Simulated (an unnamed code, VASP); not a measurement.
# ZrO2 (zirconia glass) in two plane-wave programs, part 2 of 2

Wanted: the spread between two codes on one cell, functional and k mesh. Of the first pair: The structure shown is the start of the unnamed-code relaxation below; VASP solves that cell, so the two are compared at the walk's first step.

VASP 6.6.1 and the unnamed code.

So far. Step 3 (VASP: single point, PBE, start cell, pair 1): The run ends at a pressure of 0.33 GPa, with forces up to 2.0 eV/Å.

## (6) VASP: single point, PBE, relaxed cell, pair 2

Level of this step: PBE; plane waves and PAW (Zr_sv, O) (VASP).

The same cell, functional, mesh and smearing now go to VASP, with its own data sets.

INCAR

```
SYSTEM = ZrO2
PREC = Accurate
ENCUT = 600
EDIFF = 1E-06
NELM = 120
ISMEAR = -1
SIGMA = 0.05
LREAL = Auto
ALGO = Normal
GGA = PE
NBANDS = 172
LASPH = .TRUE.
LORBIT = 11
LWAVE = .FALSE.
LCHARG = .FALSE.
ISIF = 2
GGA_COMPAT = .FALSE.
EFERMI = MIDGAP
KPAR = 4
```

POSCAR

```
ZrO2
1.0
    7.7043640362      0.1336264060      0.1088139394
    0.1336264060      7.7115532466      0.0742437396
    0.1088139394      0.0742437396      7.8075528667
Zr O
12 24
Direct
    0.3360304827      0.4783844688      0.4320150261
    0.7110684830      0.3230151830      0.5511057532
    0.4029474552      0.2083546633      0.1226653386
    0.3831078994      0.0013967012      0.6773393468
    0.9199737022      0.4477610266      0.1696075234
    0.7992012531      0.0415476262      0.8920770588
    0.9377526690      0.7221917260      0.5890872667
    0.0912128476      0.3378394917      0.7924942584
    0.0763469420      0.0911969871      0.4094999603
    0.6037427591      0.5967433565      0.8559132834
    0.6560735093      0.8108014082      0.2832820466
    0.2161015522      0.7853174778      0.0568965670
    0.3979406949      0.7952082798      0.8672412287
    0.4915016753      0.4052193729      0.9841016854
    0.8271413120      0.4900072174      0.7313369237
    0.2627093388      0.1586976428      0.9011004913
    0.1465353077      0.8917798207      0.5897148160
    0.5155995401      0.8975236187      0.4779365960
    0.5219117192      0.3014896938      0.3487110342
    0.8675842445      0.2480184032      0.3454828077
    0.9275758664      0.1695250860      0.6707973884
    0.6132661623      0.0130995404      0.0991588978
    0.9951992925      0.9013326659      0.9856319823
    0.1375263578      0.5361317062      0.6102008617
    0.1040034284      0.5477011167      0.9985796420
    0.7536723157      0.8206584083      0.7519426120
    0.2404165997      0.9974564849      0.2209635313
    0.7338182554      0.6332164201      0.0834117416
    0.2502073063      0.2172867926      0.5730549790
    0.5960419611      0.1496705503      0.7222281300
    0.3726697942      0.6673468935      0.2531842422
    0.8100982375      0.5802233464      0.4004476468
    0.1809598632      0.3374835628      0.2623733141
    0.5119954495      0.5084465535      0.6200135665
    0.8867207503      0.8948628442      0.3799093245
    0.9006009723      0.2691168626      0.9904771277
```

KPOINTS

```
Automatic mesh
0
Gamma
2 2 2
0 0 0
```

PAW data sets: Zr_sv and O (PBE family, release 64).

Started as:

```sh
> mpirun -np 4 vasp_std
```

The log of the run:

```text
[... set-up lines as in an earlier step ...]
 entering main loop
       N       E                     dE             d eps       ncg     rms          rms(c)
DAV:   1     0.325865709138E+04    0.32587E+04   -0.17240E+05  2752   0.189E+03
DAV:   2    -0.767264830663E+02   -0.33354E+04   -0.32107E+04  3208   0.512E+02
DAV:   3    -0.388727217050E+03   -0.31200E+03   -0.31039E+03  3448   0.149E+02
DAV:   4    -0.412098259698E+03   -0.23371E+02   -0.23350E+02  4760   0.327E+01
[...]
DAV:  15    -0.340092412704E+03   -0.84631E-05   -0.80667E-05  3368   0.240E-02    0.119E-02
DAV:  16    -0.340092414845E+03   -0.21410E-05   -0.18474E-05  3184   0.124E-02    0.883E-03
DAV:  17    -0.340092414485E+03    0.36003E-06   -0.47924E-06  2816   0.581E-03
   1 F= -.34009241E+03 E0= -.34009241E+03  d E =-.290701E-13
```

From OUTCAR (step 6):

```text
  Total        0.2913056      0.5122195      0.9376709      0.1475904      0.2116206      0.0569663
  in kB        1.0067455      1.7702187      3.2405687      0.5100690      0.7313559      0.1968742
  external PRESSURE =       2.0058443 kB  Pullay stress =       0.0000000 kB

 POSITION                                       TOTAL-FORCE (eV/Angst)
 -----------------------------------------------------------------------------------
      2.69984      3.76606      3.44506        -0.031420      0.007849      0.028208
      5.58146      2.62688      4.40414        -0.011661      0.010170     -0.031621
      3.14564      1.66969      1.01703         0.015903     -0.019533      0.032565
      3.02549      0.11225      5.33015        -0.025402     -0.010983      0.005833
      7.16610      3.58846      1.45757        -0.020951      0.033884      0.051258
      6.25996      0.49342      7.05499        -0.006065      0.010098      0.027765
      7.38539      5.73826      4.75499         0.014303     -0.014879     -0.024972
      0.83412      2.67629      6.22245        -0.001322      0.051606      0.010988
      0.64495      0.74388      3.21227        -0.012204      0.010471      0.002539
      4.82433      4.74604      6.79259        -0.007180      0.038296     -0.021126
      5.19380      6.36124      2.34333         0.033592     -0.048609     -0.026076
      1.77606      6.08912      0.52604         0.043201     -0.029693      0.039090
      3.26651      6.24985      6.87337         0.023597      0.005076     -0.014501
      3.94794      3.26361      7.76699        -0.009240     -0.002874     -0.001582
[...]
-----------------------------------------------------------------------------------
    total drift:                               -0.005037     -0.001951     -0.016032

  FREE ENERGIE OF THE ION-ELECTRON SYSTEM (eV)
  ---------------------------------------------------
  free  energy   TOTEN  =      -340.0924144849 eV

  energy  without entropy=     -340.0924144849  energy(sigma->0) =     -340.09241448

[... 1 part as in an earlier step ...]

[... 2 further parts left out ...]
[key lines of the parts left out:]
E-fermi :   6.5657
```

The run ends at a pressure of 0.20 GPa, with forces up to 0.065 eV/Å.

## (7) Differences

What differs besides the data sets and the points named for the pairs above, as far as they apply: the cutoff is 420 eV in the unnamed code and 600 eV in VASP (PREC = Accurate, projectors in real space); the unnamed code's pressure holds a Pulay correction, VASP's none. Total energies have different zeros and are not compared.

Compared:

| quantity | unnamed code | VASP | difference |
| --- | --- | --- | --- |
| pressure (GPa) | 0.05 | 0.20 | -0.15 |
| gap on the k mesh (eV) | 3.185 | 3.175 | +0.009 |

Forces on 9 of the 36 atoms, those with the largest forces and the largest differences (eV/Å; atoms numbered as in POSCAR):

| atom | unnamed code x, y, z | VASP x, y, z |
| --- | --- | --- |
| Zr5 | -0.019, 0.015, 0.022 | -0.021, 0.034, 0.051 |
| Zr6 | 0.027, -0.010, 0.029 | -0.006, 0.010, 0.028 |
| Zr8 | -0.009, 0.022, 0.001 | -0.001, 0.052, 0.011 |
| Zr10 | -0.005, 0.000, -0.007 | -0.007, 0.038, -0.021 |
| Zr11 | 0.032, -0.028, 0.019 | 0.034, -0.049, -0.026 |
| Zr12 | 0.027, -0.015, 0.015 | 0.043, -0.030, 0.039 |
| O18 | -0.015, 0.002, 0.034 | -0.029, 0.008, 0.051 |
| O31 | 0.011, 0.016, -0.020 | 0.026, 0.039, -0.036 |
| O36 | -0.002, -0.021, -0.010 | -0.015, -0.042, -0.024 |

The forces differ by 15 meV/Å r.m.s., which is 67.1 % of the r.m.s. force of 0.022 eV/Å (both taken over all components). A gap on the mesh is an upper bound, since the band edges may lie between its points.

## (8) Outcome

```yaml
r_m_s_force_difference_single_point_pbe_start_cell_pair_1: 2.0 % of the r.m.s. force
r_m_s_force_difference_single_point_pbe_relaxed_cell_pair_2: 15 meV/Å
```

What this shows: The r.m.s. force difference is 15 meV/Å (single point, PBE, relaxed cell, pair 2), beyond the 12 meV/Å picked in this series as the mark of a large difference. What causes the difference of the single point, PBE, relaxed cell, pair 2 pair stays open here. How closely two codes agree says nothing of how well the functional describes the real material.

[Lines on the potential files, build, host, timing and source positions are cut from VASP's logs without a mark.]

[Logs are printed without paths, hosts, clocks, repeated set-up lines and the standing remarks that a program may print on its own settings, such as how far it seeks lower states.]

[Hosts, paths, dates, database ids (printed as entryN), source tags and the programs' standing remarks are cut or masked in the printed files.]

[VASP runs that did not converge can be left out without a line of their own.]
